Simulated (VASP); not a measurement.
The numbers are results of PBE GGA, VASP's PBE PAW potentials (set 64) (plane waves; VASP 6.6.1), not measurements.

VASP ran on this input.

**INCAR**
```
ALGO = Normal
EDIFF = 1E-6
EDIFFG = -0.02
ENCUT = 500
GGA = PE
IBRION = 2
ISIF = 3
ISMEAR = 1
LASPH = .TRUE.
LCHARG = .FALSE.
LREAL = .FALSE.
LWAVE = .FALSE.
NELM = 100
NSW = 40
PREC = Accurate
PSTRESS = 100
SIGMA = 0.1
SYSTEM = Be
```

File KPOINTS:
```
kpoints
0
gamma
19 19 10
0 0 0
```

**POSCAR**
```
Be
1.0
  1.1162509534  -1.9334031994   0.0000000000
  1.1162509534   1.9334031994   0.0000000000
  0.0000000000   0.0000000000   3.5295531042
Be
2
Direct
  0.3333330000   0.6666670000   0.2500000000
  0.6666670000   0.3333330000   0.7500000000
```

POTCAR, in this order: Be (PBE.64 set). Program: vasp_std.

Output of the run:

### OSZICAR
```
       N       E                     dE             d eps       ncg     rms          rms(c)
DAV:   1    -0.296961982248E+01   -0.29696E+01   -0.17134E+03  2928   0.524E+02
DAV:   2    -0.757014207165E+01   -0.46005E+01   -0.44137E+01  4434   0.617E+01
DAV:   3    -0.760013293649E+01   -0.29991E-01   -0.30109E-01  3708   0.438E+00
DAV:   4    -0.760018630746E+01   -0.53371E-04   -0.53371E-04  4302   0.138E-01
DAV:   5    -0.760018634557E+01   -0.38110E-07   -0.38618E-07  3678   0.189E-03    0.125E+00
DAV:   6    -0.754891543182E+01    0.51271E-01   -0.72365E-03  3282   0.129E+00    0.771E-01
DAV:   7    -0.752911840773E+01    0.19797E-01   -0.76914E-03  3216   0.134E+00    0.301E-02
DAV:   8    -0.752909392653E+01    0.24481E-04   -0.14258E-05  4212   0.458E-02    0.104E-02
DAV:   9    -0.752909256028E+01    0.13662E-05   -0.30630E-06  3600   0.217E-02    0.981E-04
DAV:  10    -0.752909243124E+01    0.12905E-06   -0.43573E-09  2370   0.712E-04
   1 F= -.65782175E+01 E0= -.65782331E+01  d E =-.657822E+01
       N       E                     dE             d eps       ncg     rms          rms(c)
DAV:   1    -0.750494642256E+01    0.24146E-01   -0.31011E-02  3036   0.234E+00    0.727E-02
DAV:   2    -0.750485483501E+01    0.91588E-04   -0.52356E-05  4674   0.925E-02    0.459E-02
DAV:   3    -0.750482162566E+01    0.33209E-04   -0.39626E-05  2958   0.117E-01    0.204E-03
DAV:   4    -0.750481982149E+01    0.18042E-05   -0.29727E-07  2832   0.923E-03    0.672E-04
DAV:   5    -0.750481939395E+01    0.42754E-06   -0.69694E-08  1662   0.389E-03
   2 F= -.65863510E+01 E0= -.65863634E+01  d E =-.813355E-02
       N       E                     dE             d eps       ncg     rms          rms(c)
DAV:   1    -0.750568008776E+01   -0.86027E-03   -0.21764E-05  3108   0.613E-02    0.195E-03
DAV:   2    -0.750567970378E+01    0.38397E-06   -0.36261E-08  2256   0.246E-03
   3 F= -.65863572E+01 E0= -.65863698E+01  d E =-.813977E-02
```

OUTCAR:
```
------------------------ aborting loop because EDIFF is reached ----------------------------------------
  FORCE on cell =-STRESS in cart. coord.  units (eV):
  Direction    XX          YY          ZZ          XY          YZ          ZX
  --------------------------------------------------------------------------------------
  Total        0.9015391      0.9015389      0.9515364      0.0000000      0.0000000      0.0000000
  in kB       98.0656019     98.0655847    103.5040959      0.0000000      0.0000000      0.0000000
  external PRESSURE =      -0.1215725 kB  Pullay stress =     100.0000000 kB
  volume of cell :       14.73
      direct lattice vectors                 reciprocal lattice vectors
     1.104247830 -1.912613178 -0.000000000     0.452796905 -0.261422438 -0.000000000
     1.104247830  1.912613178  0.000000000     0.452796905  0.261422438 -0.000000000
     0.000000000  0.000000000  3.487022584     0.000000000 -0.000000000  0.286777609
 POSITION                                       TOTAL-FORCE (eV/Angst)
 -----------------------------------------------------------------------------------
      1.10425      0.63754      0.87176        -0.000000      0.000000      0.000000
      1.10425     -0.63754      2.61527         0.000000     -0.000000      0.000000
 -----------------------------------------------------------------------------------
    total drift:                                0.000000     -0.000004      0.000005
  FREE ENERGIE OF THE ION-ELECTRON SYSTEM (eV)
  ---------------------------------------------------
  free  energy   TOTEN  =        -7.5056797038 eV

  energy  without entropy=       -7.5057172551  energy(sigma->0) =       -7.50569222
  enthalpy is  TOTEN    =        -6.5863572409 eV   P V=        0.9193224629

 reached required accuracy - stopping structural energy minimisation
```
(Selected blocks of OUTCAR.)

CONTCAR:
```
Be
   1.00000000000000
     1.1042478303469274   -1.9126131783671145   -0.0000000000000000
     1.1042478303469274    1.9126131783671145    0.0000000000000000
     0.0000000000000000    0.0000000000000000    3.4870225841810498
  Be
     2
Direct
     0.3333330000000032    0.6666669999999968    0.2500000000000000
     0.6666669999999968    0.3333330000000032    0.7500000000000000
```

OUTCAR:
```
 val. band max:        7.6202401206   @ k =   0.3158   0.1053   0.0000

 cond. band min:       7.7550996087   @ k =   0.2632   0.2632   0.1000


 Fermi energy:         7.6211686844

 k-point     1 :       0.0000    0.0000    0.0000
  band No.  band energies     occupation
      1      -4.1233      2.00000
      2       2.8929      2.00000
      3       8.9348     -0.00000
      4      24.5908      0.00000
      5      24.5908      0.00000
      6      27.5676      0.00000

 k-point     2 :       0.0526    0.0000    0.0000
  band No.  band energies     occupation
      1      -4.0415      2.00000
      2       3.0028      2.00000
      3       8.9543     -0.00000
      4      23.8809      0.00000
      5      24.0405      0.00000
      6      27.5861      0.00000

 k-point     3 :       0.1053    0.0000    0.0000
  band No.  band energies     occupation
      1      -3.7960      2.00000
      2       3.3321      2.00000
      3       9.0077     -0.00000
      4      22.1325      0.00000
      5      22.9241      0.00000
      6      27.5721      0.00000

 k-point     4 :       0.1579    0.0000    0.0000
  band No.  band energies     occupation
      1      -3.3863      2.00000
      2       3.8801      2.00000
      3       9.0753     -0.00000
      4      19.9548      0.00000
      5      21.7258      0.00000
      6      27.3613      0.00000

 k-point     5 :       0.2105    0.0000    0.0000
  band No.  band energies     occupation
      1      -2.8123      2.00000
      2       4.6448      2.00000
      3       9.1022     -0.00000
      4      17.7728      0.00000
      5      20.6090      0.00000
      6      26.0813      0.00000

 k-point     6 :       0.2632    0.0000    0.0000
  band No.  band energies     occupation
      1      -2.0748      2.00000
      2       5.6229      2.00000
      3       8.9559     -0.00000
      4      15.9080      0.00000
      5      19.6370      0.00000
      6      23.7567      0.00000
...
```

Energy and stress use the plane-wave basis of the starting cell.

The crystal is Be in the hcp structure, a metal: the "val. band max" and "cond. band min" above are only the levels on this k-mesh next to the Fermi energy, not the edges of a gap. This run relaxes it under an external pressure of 10 GPa. Symmetry was kept, so distortions that lower it aren't found.
